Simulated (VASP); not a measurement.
OSZICAR of a VASP run on C (distorted graphite):

OSZICAR:
```
       N       E                     dE             d eps       ncg     rms          rms(c)
DAV:   1     0.494133260749E+02    0.49413E+02   -0.83680E+03  6160   0.123E+03
DAV:   2    -0.353448532210E+02   -0.84758E+02   -0.77687E+02  8568   0.230E+02
DAV:   3    -0.391030468490E+02   -0.37582E+01   -0.37255E+01  7896   0.499E+01
DAV:   4    -0.391483350435E+02   -0.45288E-01   -0.45231E-01  7536   0.641E+00
DAV:   5    -0.391492919957E+02   -0.95695E-03   -0.95660E-03  7700   0.899E-01    0.923E+00
DAV:   6    -0.372016530711E+02    0.19476E+01   -0.19207E+00  7144   0.980E+00    0.539E+00
DAV:   7    -0.365876352231E+02    0.61402E+00   -0.21088E+00  7296   0.104E+01    0.148E+00
DAV:   8    -0.365956017190E+02   -0.79665E-02   -0.65800E-02  7072   0.181E+00    0.115E-01
DAV:   9    -0.365954775501E+02    0.12417E-03   -0.14277E-03  7732   0.316E-01    0.638E-02
DAV:  10    -0.365956729453E+02   -0.19540E-03   -0.23927E-04  7540   0.138E-01    0.382E-02
DAV:  11    -0.365956774482E+02   -0.45029E-05   -0.86759E-06  7852   0.267E-02    0.450E-03
DAV:  12    -0.365956776710E+02   -0.22274E-06   -0.54631E-07  5372   0.727E-03
   1 F= -.36595678E+02 E0= -.36595724E+02  d E =0.138791E-03
```

Question: Which electronic solver shows in the log?

Answer: It is blocked Davidson (ALGO = Normal, or the opening steps of other solvers). The INCAR had ALGO = Normal.

Question: Can the final energy be trusted as converged?

Answer: The run converged. It stopped with EDIFF = 1E-6, NELM = 100 (PBE GGA, plane waves, VASP's PBE PAW potentials (set 64)).

The compound is C in a deliberately distorted graphite structure: the cell is strained in the plane and one of the four atoms is moved off its site, which leaves forces of up to 4.3 eV/Å. Nothing was relaxed, so the energy is converged for this geometry but is not that of equilibrium graphite.
